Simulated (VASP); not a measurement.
Write the native input for VASP 6.6.1 that does the following.

```yaml
Task: single point
Functional: PBE
Potentials_or_basis: VASP PAW PBE potentials, release 64 (K_sv, O, Cl)
Cutoff: 520 eV
k_mesh: 2 × 2 × 2
Occupations: gaussian, width 0.01 eV
Spin: no spin polarisation
Dipole_correction: no
Further_INCAR_settings: LREAL = Auto; ALGO = Normal; EDIFF = 1e-06; NBANDS = 145
```

The structure of K16Cl14O (a cell with a defect) lies in POSCAR:

```
K16Cl14O
1.0
   -6.2929400000      6.2929400000      6.2929400000
    6.2929400000     -6.2929400000      6.2929400000
    6.2929400000      6.2929400000     -6.2929400000
K O Cl
16 1 14
Direct
    0.0138087202      0.0005105050      0.0138087202
    0.2881881982      0.2881925065      0.5000043083
    0.5011821433      0.5023642865      0.0011821433
    0.7131556413      0.7036652177      0.4905095764
    0.2823425227      0.5005218428      0.2823425227
    0.4905095764      0.7036652177      0.7131556413
    0.7495168726     -0.0009662547      0.2495168726
    0.0145702443      0.2643950850      0.7498248407
    0.4867017848      0.0005105050      0.4867017848
    0.7498248407      0.2643950850      0.0145702443
    0.0011821433      0.5023642865      0.5011821433
    0.2516286648      0.7502779111     -0.0013507537
    0.7181793201      0.5005218428      0.7181793201
   -0.0013507537      0.7502779111      0.2516286648
    0.2495168726     -0.0009662547      0.7495168726
    0.5000043083      0.2881925065      0.2881881982
    0.5023915683      0.5047831366      0.5023915683
    0.7522836941      0.7541702348     -0.0026723059
   -0.0167623349     -0.0107593192      0.5060030157
    0.2439799979      0.2471269222     -0.0027330865
   -0.0027330865      0.2471269222      0.2439799979
    0.2517266563      0.5005820672      0.7488554108
    0.5018865407      0.7541702348      0.2568425407
   -0.0040736894      0.4918526212     -0.0040736894
    0.2568425407      0.7541702348      0.5018865407
    0.5060030157     -0.0107593192     -0.0167623349
    0.7498600087      0.2471269222      0.5031469243
    0.2503039594      0.0006079188      0.2503039594
    0.5031469243      0.2471269222      0.7498600087
    0.7488554108      0.5005820672      0.2517266563
   -0.0026723059      0.7541702348      0.7522836941
```

One way to write it, as run:

INCAR

```
SYSTEM = K16Cl14O
  ALGO = Normal
  EDIFF = 1E-6
  ENCUT = 520
  GGA = PE
  ISIF = 2
  ISMEAR = 0
  LASPH = .True.
  LCHARG = .False.
  LREAL = Auto
  LUSENCCL = .False.
  LWAVE = .False.
  NBANDS = 145
  NELM = 60
  PREC = Accurate
  SIGMA = 0.01
```

KPOINTS

```
k-points
0
Gamma
  2 2 2
  0 0 0
```

Potentials or basis: VASP PAW PBE potentials, release 64 (K_sv, O, Cl).

Run with:

```console
$ cat potpaw_PBE.64/K_sv/POTCAR potpaw_PBE.64/O/POTCAR potpaw_PBE.64/Cl/POTCAR > POTCAR
$ mpirun -np 1 vasp_std > vasp.out
```

Results of the run:

| Property | Result |
| --- | --- |
| Pressure | 0.4 GPa |
| Largest force | 0.015 eV/Å |
| Band gap on the k mesh | 1.56 eV |

Run time: 60 s on 1 × NVIDIA H100 80GB with 1 thread of Intel(R) Xeon(R) Platinum 8481C CPU @ 2.70GHz (Sapphire Rapids), with other jobs on the host, peak memory 2 GiB.
